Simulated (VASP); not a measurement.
All values below come from PBEsol GGA, VASP's PBE PAW potentials (set 64) (plane waves; VASP).

VASP input:

INCAR:
```
SYSTEM = Ti2AlN
PREC = Accurate
ENCUT = 520
EDIFF = 1E-7
NELM = 100
ALGO = Normal
LREAL = .FALSE.
LASPH = .TRUE.
ISMEAR = 0
SIGMA = 0.05
GGA = PS
LMAXMIX = 4
LWAVE = .FALSE.
LCHARG = .FALSE.
LORBIT = 11
ICHARG = 11
```

POSCAR:
```
Ti2AlN
1
    2.9625162737     0.0000000000     0.0000000000
   -1.4812581369     2.5656146626    -0.0000000000
    0.0000000000     0.0000000000    13.5599656068
Ti Al N
4 2 2
Direct
  0.3333330000   0.6666670000   0.0850506181
  0.6666670000   0.3333330000   0.9149493819
  0.6666670000   0.3333330000   0.5850506181
  0.3333330000   0.6666670000   0.4149493819
  0.3333330000   0.6666670000   0.7500000000
  0.6666670000   0.3333330000   0.2500000000
  0.0000000000   0.0000000000   1.0000000000
  0.0000000000   0.0000000000   0.5000000000
```

### KPOINTS
```
k-points along high-symmetry lines
10
Line-mode
Reciprocal
  0.000000   0.000000   0.000000 ! GAMMA
  0.500000   0.000000   0.000000 ! M

  0.500000   0.000000   0.000000 ! M
  0.333333   0.333333   0.000000 ! K

  0.333333   0.333333   0.000000 ! K
  0.000000   0.000000   0.000000 ! GAMMA

  0.000000   0.000000   0.000000 ! GAMMA
  0.000000   0.000000   0.500000 ! A

  0.000000   0.000000   0.500000 ! A
  0.500000   0.000000   0.500000 ! L

  0.500000   0.000000   0.500000 ! L
  0.333333   0.333333   0.500000 ! H

  0.333333   0.333333   0.500000 ! H
  0.000000   0.000000   0.500000 ! A

  0.500000   0.000000   0.500000 ! L
  0.500000   0.000000   0.000000 ! M

  0.333333   0.333333   0.500000 ! H
  0.333333   0.333333   0.000000 ! K
```

POTCAR, in this order: Ti_sv Al N (PBE.64 set). Program: vasp_std. Read from the step before: CHGCAR.

What VASP printed:

File OSZICAR:
```
       N       E                     dE             d eps       ncg     rms          rms(c)
DAV:   1     0.817705258776E+03    0.81771E+03   -0.32508E+04  6840   0.200E+03
DAV:   2     0.607878141860E+02   -0.75692E+03   -0.74042E+03  6894   0.593E+02
DAV:   3    -0.560682433155E+02   -0.11686E+03   -0.11267E+03 11182   0.186E+02
DAV:   4    -0.681942753880E+02   -0.12126E+02   -0.11996E+02 10048   0.580E+01
DAV:   5    -0.689625303600E+02   -0.76825E+00   -0.76598E+00 10650   0.128E+01
DAV:   6    -0.689816428686E+02   -0.19113E-01   -0.19085E-01  9542   0.224E+00
DAV:   7    -0.689824424444E+02   -0.79958E-03   -0.79923E-03 10696   0.392E-01
DAV:   8    -0.689824612183E+02   -0.18774E-04   -0.18770E-04  9578   0.572E-02
DAV:   9    -0.689824621996E+02   -0.98136E-06   -0.98144E-06  9146   0.103E-02
DAV:  10    -0.689824622584E+02   -0.58813E-07   -0.59692E-07  6282   0.204E-03
   1 F= -.68982462E+02 E0= -.68981489E+02  d E =-.194585E-02
```

**OUTCAR**
```
 val. band max:        9.2732655748   @ k =   0.2222   0.2222   0.5000

 cond. band min:       9.2997370069   @ k =   0.3333   0.3333   0.2222



 k-point     1 :       0.0000    0.0000    0.0000
  band No.  band energies     occupation
      1     -47.5330      2.00000
      2     -47.5329      2.00000
      3     -47.4470      2.00000
      4     -47.4470      2.00000
      5     -24.2082      2.00000
      6     -24.2051      2.00000
      7     -23.7163      2.00000
      8     -23.7127      2.00000
      9     -23.6461      2.00000
     10     -23.6461      2.00000
     11     -23.6460      2.00000
     12     -23.6460      2.00000
     13     -23.5981      2.00000
     14     -23.5981      2.00000
     15     -23.5981      2.00000
     16     -23.5981      2.00000
     17      -6.6296      2.00000
     18      -6.6176      2.00000
     19       0.6131      2.00000
     20       0.9836      2.00000
     21       2.3387      2.00000
     22       3.1215      2.00000
     23       4.7683      2.00000
     24       4.7684      2.00000
     25       4.7695      2.00000
     26       4.7696      2.00000
     27       5.9819      2.00000
     28       7.0639      2.00000
     29       8.6491      2.00000
     30       9.1852      1.99605
     31       9.6408      0.00000
     32       9.6408      0.00000
     33       9.6577      0.00000
     34       9.6577      0.00000
     35      10.6709      0.00000
     36      10.6710      0.00000
     37      10.7146      0.00000
     38      10.7147      0.00000

 k-point     2 :       0.0556    0.0000    0.0000
  band No.  band energies     occupation
      1     -47.5302      2.00000
      2     -47.5301      2.00000
      3     -47.4454      2.00000
      4     -47.4453      2.00000
      5     -24.2038      2.00000
      6     -24.2007      2.00000
      7     -23.7218      2.00000
      8     -23.7185      2.00000
      9     -23.6574      2.00000
     10     -23.6571      2.00000
     11     -23.6516      2.00000
...
```

The density is held fixed in this step, so its total energy and stress have no physical meaning.

The structure comes from a computed database's Ti2AlN entry (P6_3/mmc); how it stands against other phases isn't given here. It was relaxed first.
